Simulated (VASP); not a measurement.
Energy against volume of K2S (antifluorite). Method: optB86b-vdW, VASP's PBE PAW potentials (set 64) (plane waves; VASP). Numerical set-up: 520 eV cut-off, 5×5×5 Γ-centred mesh, Gaussian smearing of 0.050 eV, potentials K_sv S.

```csv
V (Å³/atom),E (eV/atom)
31.361,-1.22793
32.362,-1.23421
33.363,-1.23604
34.364,-1.23408
```

Problem. Fit these four points and predict the energy of the run at 35.365 Å³/atom.

Solution. A cubic in V^(−2/3), the third-order Birch-Murnaghan form, passes through the four points with V0 = 33.32 Å³/atom and B0 = 20 GPa, and gives -1.2289 eV/atom there. The run gave -1.2289 eV/atom, +0.0 meV/atom from the fit; all five points give B0 = 20 GPa.

The compound is K2S in the antifluorite structure. It was relaxed first.
